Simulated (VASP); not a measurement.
Input:

```
CELL_PARAMETERS angstrom
      2.50164     0.00000     0.00000
     -1.25082     2.16648     0.00000
      0.00000     0.00000     7.36932
ATOMIC_POSITIONS crystal
  B  0.66667 0.33333 0.75000
  B  0.33333 0.66667 0.25000
  N  0.00000 0.00000 0.75000
  N  0.00000 0.00000 0.25000
```

Computed with G0W0 on PBE orbitals, VASP's PBE PAW potentials (set 64) (plane waves; VASP). Settings: PREC = Normal, 500 eV cut-off, 6×6×2 Γ-centred mesh, Gaussian smearing of 0.010 eV, potentials B_GW N_GW_new.

The mesh is coarse and the basis finite, so the quasiparticle values are not converged.

NBANDS = 176, ENCUTGW = 170 eV, NOMEGA = 64. The PBE levels (eV) that the step starts from are:

| state | KS energy | filling |
|---|---|---|
| k1 (0.00, 0.00, 0.00), band 5 | 0.93 | 2 |
| k1 (0.00, 0.00, 0.00), band 6 | 0.93 | 2 |
| k1 (0.00, 0.00, 0.00), band 7 | 0.94 | 2 |
| k1 (0.00, 0.00, 0.00), band 8 | 0.94 | 2 |
| k1 (0.00, 0.00, 0.00), band 9 | 7.01 | 0 |
| k1 (0.00, 0.00, 0.00), band 10 | 11.33 | 0 |
| k1 (0.00, 0.00, 0.00), band 11 | 13.85 | 0 |
| k1 (0.00, 0.00, 0.00), band 12 | 13.86 | 0 |
| k2 (0.17, 0.00, 0.00), band 5 | -1.06 | 2 |
| k2 (0.17, 0.00, 0.00), band 6 | -1.01 | 2 |
| k2 (0.17, 0.00, 0.00), band 7 | 0.04 | 2 |
| k2 (0.17, 0.00, 0.00), band 8 | 0.05 | 2 |
| k2 (0.17, 0.00, 0.00), band 9 | 7.91 | 0 |
| k2 (0.17, 0.00, 0.00), band 10 | 11.20 | 0 |
| k2 (0.17, 0.00, 0.00), band 11 | 13.32 | 0 |
| k2 (0.17, 0.00, 0.00), band 12 | 13.57 | 0 |
| k10 (0.33, 0.00, 0.50), band 5 | -1.31 | 2 |
| k10 (0.33, 0.00, 0.50), band 6 | -1.31 | 2 |
| k10 (0.33, 0.00, 0.50), band 7 | -0.34 | 2 |
| k10 (0.33, 0.00, 0.50), band 8 | -0.34 | 2 |
| k10 (0.33, 0.00, 0.50), band 9 | 9.28 | 0 |
| k10 (0.33, 0.00, 0.50), band 10 | 9.28 | 0 |
| k10 (0.33, 0.00, 0.50), band 11 | 11.86 | 0 |
| k10 (0.33, 0.00, 0.50), band 12 | 11.86 | 0 |

Q: Give the quasiparticle energies and renormalisation factors Z.

A: 
```json
[
 {"state": "k1 (0.00, 0.00, 0.00), band 5", "QP energy (eV)": "-0.39", "Z": "0.80"},
 {"state": "k1 (0.00, 0.00, 0.00), band 6", "QP energy (eV)": "-0.39", "Z": "0.80"},
 {"state": "k1 (0.00, 0.00, 0.00), band 7", "QP energy (eV)": "-0.38", "Z": "0.80"},
 {"state": "k1 (0.00, 0.00, 0.00), band 8", "QP energy (eV)": "-0.38", "Z": "0.80"},
 {"state": "k1 (0.00, 0.00, 0.00), band 9", "QP energy (eV)": "7.25", "Z": "0.84"},
 {"state": "k1 (0.00, 0.00, 0.00), band 10", "QP energy (eV)": "12.12", "Z": "0.79"},
 {"state": "k1 (0.00, 0.00, 0.00), band 11", "QP energy (eV)": "14.98", "Z": "0.77"},
 {"state": "k1 (0.00, 0.00, 0.00), band 12", "QP energy (eV)": "15.62", "Z": "0.81"},
 {"state": "k2 (0.17, 0.00, 0.00), band 5", "QP energy (eV)": "-2.54", "Z": "0.78"},
 {"state": "k2 (0.17, 0.00, 0.00), band 6", "QP energy (eV)": "-2.49", "Z": "0.78"},
 {"state": "k2 (0.17, 0.00, 0.00), band 7", "QP energy (eV)": "-1.34", "Z": "0.79"},
 {"state": "k2 (0.17, 0.00, 0.00), band 8", "QP energy (eV)": "-1.32", "Z": "0.79"},
 {"state": "k2 (0.17, 0.00, 0.00), band 9", "QP energy (eV)": "8.18", "Z": "0.84"},
 {"state": "k2 (0.17, 0.00, 0.00), band 10", "QP energy (eV)": "12.15", "Z": "0.78"},
 {"state": "k2 (0.17, 0.00, 0.00), band 11", "QP energy (eV)": "14.79", "Z": "0.80"},
 {"state": "k2 (0.17, 0.00, 0.00), band 12", "QP energy (eV)": "15.10", "Z": "0.81"},
 {"state": "k10 (0.33, 0.00, 0.50), band 5", "QP energy (eV)": "-2.77", "Z": "0.78"},
 {"state": "k10 (0.33, 0.00, 0.50), band 6", "QP energy (eV)": "-2.77", "Z": "0.78"},
 {"state": "k10 (0.33, 0.00, 0.50), band 7", "QP energy (eV)": "-1.67", "Z": "0.76"},
 {"state": "k10 (0.33, 0.00, 0.50), band 8", "QP energy (eV)": "-1.67", "Z": "0.76"},
 {"state": "k10 (0.33, 0.00, 0.50), band 9", "QP energy (eV)": "10.28", "Z": "0.79"},
 {"state": "k10 (0.33, 0.00, 0.50), band 10", "QP energy (eV)": "10.28", "Z": "0.79"},
 {"state": "k10 (0.33, 0.00, 0.50), band 11", "QP energy (eV)": "12.82", "Z": "0.80"},
 {"state": "k10 (0.33, 0.00, 0.50), band 12", "QP energy (eV)": "12.82", "Z": "0.80"}
]
```
On the mesh the gap opens from 3.84 to 5.60 eV.

The structure comes from a computed database's BN entry (P6_3/mmc); how it stands against other phases isn't given here. The cell was not relaxed at this level. The k-mesh is coarse (spacing up to 0.48 per Å, 2π included), so the numbers may not be converged in it.
